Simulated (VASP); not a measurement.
Calculation: PBEsol GGA, VASP's PBE PAW potentials (set 64) (plane waves; VASP).

A VASP calculation is set up with these files.

KPOINTS:
```
k-points along high-symmetry lines
10
Line-mode
Reciprocal
  0.000000   0.000000   0.000000 ! GAMMA
  0.000000   0.500000   0.000000 ! X

  0.000000   0.500000   0.000000 ! X
  0.500000   0.500000   0.000000 ! M

  0.500000   0.500000   0.000000 ! M
  0.000000   0.000000   0.000000 ! GAMMA

  0.000000   0.000000   0.000000 ! GAMMA
  0.000000   0.000000   0.500000 ! Z

  0.000000   0.000000   0.500000 ! Z
  0.000000   0.500000   0.500000 ! R

  0.000000   0.500000   0.500000 ! R
  0.500000   0.500000   0.500000 ! A

  0.500000   0.500000   0.500000 ! A
  0.000000   0.000000   0.500000 ! Z

  0.000000   0.500000   0.000000 ! X
  0.000000   0.500000   0.500000 ! R

  0.500000   0.500000   0.000000 ! M
  0.500000   0.500000   0.500000 ! A
```

**INCAR**
```
SYSTEM  =  SiO2
PREC  =  Accurate; ENCUT  =  520; LREAL  =  .False.
LASPH  =  .True.; ICHARG  =  11
EDIFF  =  1E-7; NELM  =  100; ALGO  =  Normal
ISMEAR  =  0; SIGMA  =  0.05
GGA  =  PS
LWAVE  =  .False.; LCHARG  =  .False.; LORBIT  =  11
```

POSCAR:
```
SiO2
1.0
  5.0158888756   0.0000000000   0.0000000000
  0.0000000000   5.0158888756   0.0000000000
  0.0000000000   0.0000000000   6.9762646299
Si O
4 8
Cart
  3.5068344701   3.5068344701   3.4881323150
  4.0169988433   0.9988900323   5.2321984724
  1.5090544055   1.5090544055   0.0000000000
  0.9988900323   4.0169988433   1.7440661575
  4.4811507213   3.8189132689   2.2297489809
  3.7049200445   1.9732062835   3.9738151383
  0.5347381543   1.1969756067   5.7178812958
  1.3109688311   3.0426825921   0.4856828234
  1.9732062835   3.7049200445   3.0024494916
  1.1969756067   0.5347381543   1.2583833341
  3.0426825921   1.3109688311   6.4905818065
  3.8189132689   4.4811507213   4.7465156490
```

POTCAR, in this order: Si O (PBE.64 set). Program: vasp_std. Read from the step before: CHGCAR.

The resulting files:

### OSZICAR
```
       N       E                     dE             d eps       ncg     rms          rms(c)
DAV:   1     0.410109484540E+03    0.41011E+03   -0.32306E+04  7020   0.149E+03
DAV:   2    -0.658502187334E+02   -0.47596E+03   -0.46227E+03  9107   0.321E+02
DAV:   3    -0.980941997306E+02   -0.32244E+02   -0.32086E+02  8273   0.933E+01
DAV:   4    -0.986648096218E+02   -0.57061E+00   -0.56947E+00  8720   0.130E+01
DAV:   5    -0.986761747426E+02   -0.11365E-01   -0.11361E-01  8070   0.177E+00
DAV:   6    -0.986766164901E+02   -0.44175E-03   -0.44168E-03  8976   0.307E-01
DAV:   7    -0.986766266597E+02   -0.10170E-04   -0.10169E-04  8098   0.475E-02
DAV:   8    -0.986766271195E+02   -0.45979E-06   -0.45969E-06  8105   0.871E-03
DAV:   9    -0.986766271407E+02   -0.21220E-07   -0.21286E-07  5995   0.181E-03
   1 F= -.98676627E+02 E0= -.98676627E+02  d E =-.101989E-10
```

**OUTCAR**
```
 val. band max:       -0.0837478733   @ k =   0.0000   0.0000   0.0000

 cond. band min:       5.4792594560   @ k =   0.0000   0.0000   0.0000



 k-point     1 :       0.0000    0.0000    0.0000
  band No.  band energies     occupation
      1     -19.4001      2.00000
      2     -18.5051      2.00000
      3     -18.5051      2.00000
      4     -17.3473      2.00000
      5     -17.3057      2.00000
      6     -17.3007      2.00000
      7     -17.2900      2.00000
      8     -17.2900      2.00000
      9      -9.5750      2.00000
     10      -7.4665      2.00000
     11      -7.4665      2.00000
     12      -5.8583      2.00000
     13      -5.7508      2.00000
     14      -5.7508      2.00000
     15      -5.2636      2.00000
     16      -5.1093      2.00000
     17      -3.0266      2.00000
     18      -3.0074      2.00000
     19      -3.0074      2.00000
     20      -2.4576      2.00000
     21      -2.3526      2.00000
     22      -2.0782      2.00000
     23      -1.8706      2.00000
     24      -1.8323      2.00000
     25      -1.8323      2.00000
     26      -1.3746      2.00000
     27      -1.3746      2.00000
     28      -1.3260      2.00000
     29      -0.7590      2.00000
     30      -0.3794      2.00000
     31      -0.3794      2.00000
     32      -0.0837      2.00000
     33       5.4793      0.00000
     34       8.5429      0.00000
     35       8.5429      0.00000
     36       8.9413      0.00000
     37       8.9413      0.00000
     38       9.3222      0.00000
     39       9.6878      0.00000

 k-point     2 :       0.0000    0.0556    0.0000
  band No.  band energies     occupation
      1     -19.3936      2.00000
      2     -18.5117      2.00000
      3     -18.4974      2.00000
      4     -17.3477      2.00000
      5     -17.3094      2.00000
      6     -17.3014      2.00000
      7     -17.2989      2.00000
      8     -17.2900      2.00000
      9      -9.5580      2.00000
     10      -7.4838      2.00000
...
```

The density is held fixed in this step, so its total energy and stress have no physical meaning.

The structure comes from a computed database's SiO2 entry (P4_12_12). It was relaxed first.
